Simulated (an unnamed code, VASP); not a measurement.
## TeMoS (2H-MoSTe bilayer, 3R (AB)): VASP beside the unnamed code

Aim: how closely do two programs agree when they are given the same cell, functional and k mesh? Of the first pair: The structure shown is the start of the unnamed-code relaxation below; VASP solves that cell, so the two are compared at the walk's first step.

Program: the unnamed code. Level of theory: plane waves, with VASP 6.6.1 beside it; PBE with D3(BJ). Results are calculated unless marked as measured.

### 1. Set-up

The cell holds 6 atoms: 2 Te, 2 Mo and 2 S. Cell: a = 3.365 Å, b = 3.365 Å, c = 44.097 Å, α = 90.0°, β = 90.0°, γ = 120.0°. Vacuum lies along c. The height across the vacuum is the one that the program set for its solve, not the one typed.

Coordinates:

```cif
data_structure
_symmetry_space_group_name_H-M 'P 1'
_symmetry_Int_Tables_number 1
_cell_length_a 3.3650
_cell_length_b 3.3650
_cell_length_c 44.0974
_cell_angle_alpha 90.000
_cell_angle_beta 90.000
_cell_angle_gamma 120.000
_cell_volume 432.43
loop_
_atom_site_label
_atom_site_type_symbol
_atom_site_fract_x
_atom_site_fract_y
_atom_site_fract_z
_atom_site_occupancy
Te1 Te 0.33333 0.66667 0.20409 1
Te2 Te 0.66667 0.33333 0.35488 1
Mo3 Mo 0.00000 0.00000 0.24938 1
Mo4 Mo 0.33333 0.66667 0.40016 1
S5 S 0.33333 0.66667 0.28345 1
S6 S 0.66667 0.33333 0.43424 1
```

### 2. The unnamed code: relaxation, PBE with D3(BJ)

The unnamed code runs on its default PAW (the set named soft_2) files.

The two programs are compared at the cell with which this relaxation starts, whose forces are those of its first step.

Contents of input.yaml:

```yaml
crystal:
  lattice:
    - [3.365, 0.0, 0.0]
    - [-1.6825, 2.9141754837, 0.0]
    - [0.0, 0.0, 28.1487031082]
  atoms:
    - { symbol: Te, position: [0.3333333333, 0.6666666667, 0.3197305384] }
    - { symbol: Mo, position: [0.0, 0.0, 0.3906696655] }
    - { symbol: S, position: [0.3333333333, 0.6666666667, 0.4440471558] }
    - { symbol: Te, position: [0.6666666667, 0.3333333333, 0.5559528442] }
    - { symbol: Mo, position: [0.3333333333, 0.6666666667, 0.6268919713] }
    - { symbol: S, position: [0.6666666667, 0.3333333333, 0.6802694616] }
  periodic: [true, true, false]
kpoints:
  mp_grid: { grid: [9, 9, 1] }
hamiltonian:
  xc: pbe
  dispersion: d3bj
scf:
  occupations: { method: fermi_dirac, width: 0.05 }
relax:
  f_tol: 0.01
  max_steps: 90
  cell: {}
```

The run is started by

```
$ dft run input.yaml --threads 4 --pin off --max-ram 8192MiB --backend cpu --events-out ev --progress --plain --runs-dir out
```

Numbers of over 12 decimals in the logs are rounded to 6 here.

Output:

```text
Warning: crystal.periodic: the lattice vector that does not repeat stood 0.000° off the slab's normal, 28.149 Å along it as the deck builds it. The run solves the slab on a vector along the normal, 44.097 Å long, with every atom where it was (on the deck's vector they left 18.00 Å outside them, and the widest stretch free of ions among them is 3.15 Å). A fractional position that the run reports is one of the run's ce [...]
crystal.periodic: the lattice vector that does not repeat stood 0.000° off the slab's normal, 28.149 Å along it as the deck builds it. The run solves the slab on a vector along the normal, 44.097 Å long, with every atom where it was (on the deck's vector they left 18.00 Å outside them, and the widest stretch free of ions among them is 3.15 Å). A fractional position that the run reports is one of the run's cell, which [...]
Engine: dft, x86_64-unknown-linux-gnu
Pseudopotentials: kind: paw
Pseudopotential: Te, paw, valence charge 16, recommended cutoff 420 eV (normal), Te.paw
Pseudopotential: Mo, paw, valence charge 14, recommended cutoff 420 eV (normal), Mo.paw
Pseudopotential: S, paw, valence charge 6, recommended cutoff 420 eV (normal), S.paw
Functional definition: PBE
  parameter kappa = 0.804
  parameter beta = 0.066725
  exchange = pbe_x(kappa = kappa, mu = beta*pi^2/3)
  correlation = pbe_c(beta = beta)
Crystal: 6 atoms, lattice volume = 432.428 Å³
Basis set: ecut = 420 eV, 8511 PW (Γ), exchange–correlation on 48×48×600 points (8 copies of the dense FFT grid, shifted against one another)
Bands: 44, of which v1, the nominal top of the filled ones, is band 36 counted from 1 (35 counted from 0)
Symmetry: 6 space group operations
Space group: P3m1 (ITA 156), of the structure as read, at distance tolerance 7.6e-5 Å
k-points: 12 of 81 (time reversal used)
Non-local potential: Te, projectors of the file, l = 0: 2, l = 1: 2, l = 2: 2, l = 3: 2
Non-local potential: Mo, projectors of the file, l = 0: 3, l = 1: 2, l = 2: 2, l = 3: 1
Non-local potential: S, projectors of the file, l = 0: 2, l = 1: 2, l = 2: 2
PAW form: soft (Blöchl's): semilocal exchange-correlation on the pseudo side does not see the compensation charge
PAW one-centre angular grid: Te, 590 points (default); XC on 64 Gauss nodes
PAW one-centre angular grid: Mo, 590 points (default); XC on 64 Gauss nodes
PAW one-centre angular grid: S, 110 points (default); XC on 64 Gauss nodes
[...]
SCF 4 converged in 9 iterations: F = -25681.636784 eV  dr2 = 1.43e-7
relax step   4: F+E_penalty+E_count = -25681.63678436 eV  Δ(F+E_penalty+E_count) = -1.600e-2 eV  max|allowed force component| = 3.803e-2 eV/Å  Δτ_max = 0.0962 Å  P = -0.012 N/m  Ω = 422.987 Å³  energy of the carried Pulay correction = +4.443e-4 eV  fix = [c, alpha, beta]  reactions: c -0.000 N/m  (9 SCF iters, dr2 threshold 6.00e-7 eV, accepted)
[...]
relax step   5: F+E_penalty+E_count = -25681.63723839 eV  Δ(F+E_penalty+E_count) = -4.540e-4 eV  max|allowed force component| = 2.234e-2 eV/Å  Δτ_max = 0.0099 Å  P = -0.032 N/m  Ω = 422.911 Å³  energy of the carried Pulay correction = +4.479e-4 eV  fix = [c, alpha, beta]  reactions: c -0.000 N/m  (8 SCF iters, dr2 threshold 9.04e-8 eV, accepted)
[...]
relax step   6: F+E_penalty+E_count = -25681.63743728 eV  Δ(F+E_penalty+E_count) = -1.989e-4 eV  max|allowed force component| = 7.161e-3 eV/Å  Δτ_max = 0.0126 Å  P = -0.007 N/m  Ω = 422.732 Å³  energy of the carried Pulay correction = +4.564e-4 eV  fix = [c, alpha, beta]  reactions: c -0.000 N/m  (9 SCF iters, dr2 threshold 3.12e-8 eV, accepted)
[...]
relax step   7: F+E_penalty+E_count = -25681.63694480 eV  Δ(F+E_penalty+E_count) = +4.925e-4 eV  max|allowed force component| = 7.170e-3 eV/Å  Δτ_max = 0.0000 Å  P = -0.004 N/m  Ω = 422.732 Å³  fix = [c, alpha, beta]  reactions: c -0.000 N/m  stress off target by 4.19e-3 N/m on what of the cell is left free  SCF on the basis re-selected at this cell (its energy is not comparable with the rows above)  (8 SCF iters)
basis re-selected at this cell: Δ(F+E_penalty+E_count) = +4.925e-4 eV, ΔP = +0.002 N/m vs the last step (what re-selecting the basis moved, of the pressure what is left beyond the Pulay correction that the steps carried, after the strain that the cell walked since its last selection, with what the two solves' SCF thresholds leave and, on support functions, any second-order correction that the steps lacked; it is no m [...]
SCF converged after 8 iterations
Free energy (F): -25681.636945 eV
Harris-Foulkes:  -25681.636945 eV  (|F-HF|=1.24e-10)
Internal energy: -25681.631859 eV  (E = F + TS)
E sigma→0 (E₀):  -25681.634402 eV
Entropy (-TS):   -0.005086 eV (-0.848 meV/atom)
Fermi energy:    -4.586275 eV
--- Per-component energies (eV) ---
  E_band       = -1948.571974
  E_kinetic    = 1461.494694
  E_local      = -349432.175209  (includes V_loc(G=0)·N_el)
  E_nonlocal   = -277.114828
  E_hartree    = 174100.826548
  E_xc         = -811.842119
  E_vxc        = -844.074933  (∫ρ·V_xc dr)
  E_paw        = -16928.430460  (= ΣΔE_a)
  E_vpaw       = -1058.354765  (= ΣTr[D̂ρ^β])
  E_aug_tail   = -0.000292  (compensation charges beyond the density's cutoff)
  E_ewald      = 166208.193306
  E_disp       = -2.583499  (pairwise vdW)
  E_smearing   = -0.005086  (= −TS)
  E_closure    = -0.000000  (closes the sum)
  Σ components = -25681.636945   (vs F -25681.636945, Δ=0.00e0)
--- Forces (eV/Å), atoms counted from 1 ---
  atom   1  Te     0.00000000    -0.00000000    -0.00144864
  atom   2  Mo     0.00000000     0.00000000     0.00060672
  atom   3  S      0.00000000    -0.00000000     0.00004520
  atom   4  Te     0.00000000    -0.00000000    -0.00181628
  atom   5  Mo     0.00000000     0.00000000     0.00717017
  atom   6  S      0.00000000    -0.00000000    -0.00455653
  max |Σ_I F_I| component: 6.43e-7 eV/Å
--- 2D stress c σ (N/m, compression-positive) ---
       -0.004191       0.000000       0.000000
        0.000000      -0.004191      -0.000000
        0.000000      -0.000000      -0.000000
  P = ½ c Tr σ = -0.0042 N/m
--- Relaxed structure (6 steps of the walk, 5 accepted, 1 SCFs on fresh bases) ---
  F+E_penalty+E_count = -25681.63694480 eV   max|allowed force component| = 7.170e-3 eV/Å   (the final SCF, on the basis selected at the relaxed cell)
  cell:  # Å, volume = 422.7319 Å³
    - [3.327060, 0, 0]
    - [-1.663530, 2.881319, 0]
    - [0, 0, 44.097406]
  atoms:
    - { symbol: Te, position: [0.333333, 0.666667, 0.208810] }
    - { symbol: Mo, position: [5.551115123125782e-17, 1.2335811385352247e-17, 0.252153] }
    - { symbol: S, position: [0.333333, 0.666667, 0.285601] }
    - { symbol: Te, position: [0.666667, 0.333333, 0.353171] }
    - { symbol: Mo, position: [0.333333, 0.666667, 0.396508] }
    - { symbol: S, position: [0.666667, 0.333333, 0.429958] }
```

Elapsed: 23 s, on 4 threads of Intel Xeon 6975P-C (Granite Rapids), shared host; peak memory 0.97 GiB.

### 3. VASP: single point, PBE with D3(BJ), start cell, pair 1

The same cell, functional, mesh and smearing now go to VASP, with its own data sets.

Lines of VASP's logs that name or quote its potential files are left out.

Contents of INCAR:

```
SYSTEM = TeMoS
PREC = Accurate
ENCUT = 400
EDIFF = 1E-06
NELM = 120
ISMEAR = -1
SIGMA = 0.05
LREAL = .FALSE.
ALGO = Normal
GGA = PE
IVDW = 12
NBANDS = 32
LASPH = .TRUE.
LORBIT = 11
LWAVE = .FALSE.
LCHARG = .FALSE.
ISIF = 2
LDIPOL = .TRUE.
IDIPOL = 3
DIPOL = 0.5 0.5 0.321
LVHAR = .TRUE.
GGA_COMPAT = .FALSE.
EFERMI = MIDGAP
NELMDL = -8
KPAR = 2
```

Contents of POSCAR:

```
TeMoS
1.0
    3.3650000000      0.0000000000      0.0000000000
   -1.6825000000      2.9141750000      0.0000000000
    0.0000000000      0.0000000000     44.0974060000
Te Mo S
2 2 2
Direct
    0.3333334477      0.6666668954      0.2040936376
    0.6666667239      0.3333334477      0.3548814640
    0.0000000000      0.0000000000      0.2493762105
    0.3333334477      0.6666668954      0.4001640369
    0.3333334477      0.6666668954      0.2834486908
    0.6666667239      0.3333334477      0.4342364945
```

Contents of KPOINTS:

```
Automatic mesh
0
Gamma
9 9 1
0 0 0
```

The projector-augmented-wave data sets are Te, Mo_sv and S (PBE family, release 64).

The run is started by

```
$ mpirun -np 2 vasp_std
```

Output:

```text
[banner, memory and clock lines left out]
running    2 mpi-ranks, on    1 nodes
 distrk:  each k-point on    1 cores,    2 groups
 distr:  one band on    1 cores,    1 groups

 POSCAR found type information on POSCAR TeMoS
 POSCAR found :  3 types and       6 ions
 LDA part: xc-table for (Slater+PW92), standard interpolation
 POSCAR, INCAR and KPOINTS ok, starting setup
 FFT: planning ... GRIDC
 FFT: planning ... GRID_SOFT
 FFT: planning ... GRID
 WAVECAR not read
 entering main loop
       N       E                     dE             d eps       ncg     rms          rms(c)
DAV:   1     0.379627816614E+03    0.37963E+03   -0.22472E+04   984   0.103E+03
DAV:   2    -0.780185579001E+01   -0.38743E+03   -0.38076E+03  1040   0.263E+02
DAV:   3    -0.407056257797E+02   -0.32904E+02   -0.32621E+02   952   0.722E+01
DAV:   4    -0.417844598933E+02   -0.10788E+01   -0.10715E+01  1128   0.133E+01
DAV:   5    -0.418013510633E+02   -0.16891E-01   -0.16843E-01  1000   0.165E+00
DAV:   6    -0.418019365388E+02   -0.58548E-03   -0.58486E-03  1144   0.238E-01
DAV:   7    -0.418019482717E+02   -0.11733E-04   -0.11732E-04   984   0.373E-02
DAV:   8    -0.418019487507E+02   -0.47899E-06   -0.47878E-06   936   0.586E-03    0.243E+01
DAV:   9    -0.401802942840E+02    0.16217E+01   -0.15821E+01   936   0.233E+01    0.123E+01
DAV:  10    -0.700290184526E+02   -0.29849E+02   -0.18036E+02  1216   0.402E+01    0.393E+01
DAV:  11    -0.412231007294E+02    0.28806E+02   -0.69304E+01  1016   0.195E+01    0.113E+01
DAV:  12    -0.396357484556E+02    0.15874E+01   -0.46144E+01  1000   0.167E+01    0.550E+00
DAV:  13    -0.402088472444E+02   -0.57310E+00   -0.10161E+01  1000   0.885E+00    0.717E+00
DAV:  14    -0.393945942275E+02    0.81425E+00   -0.25604E+01   992   0.814E+00    0.329E+00
[...]
DAV:  69    -0.393360772655E+02    0.24369E-03   -0.99872E-04   920   0.122E-01    0.243E-01
DAV:  70    -0.393360668915E+02    0.10374E-04   -0.55521E-05   864   0.332E-02    0.236E-01
DAV:  71    -0.393361697085E+02   -0.10282E-03   -0.10431E-04   936   0.787E-02    0.240E-01
DAV:  72    -0.393362026736E+02   -0.32965E-04   -0.19368E-05   824   0.190E-02    0.236E-01
DAV:  73    -0.393362456299E+02   -0.42956E-04   -0.43557E-06   808   0.156E-02    0.233E-01
DAV:  74    -0.393361428498E+02    0.10278E-03   -0.30894E-04  1008   0.127E-01    0.234E-01
DAV:  75    -0.393361747356E+02   -0.31886E-04   -0.54038E-05   784   0.358E-02    0.236E-01
DAV:  76    -0.393361754709E+02   -0.73531E-06   -0.71875E-06   840   0.954E-03
   1 F= -.41784220E+02 E0= -.41780097E+02  d E =-.824537E-02
```

(Part 1 of 2 ends here.)

[Lines on the potential files, build, host, timing and source positions are cut from VASP's logs without a mark.]

[Logs are printed without paths, hosts, clocks, repeated set-up lines and the standing remarks that a program may print on its own settings, such as how far it seeks lower states.]

[Hosts, paths, dates, database ids (printed as entryN), source tags and the programs' standing remarks are cut or masked in the printed files.]

[VASP runs that did not converge can be left out without a line of their own.]
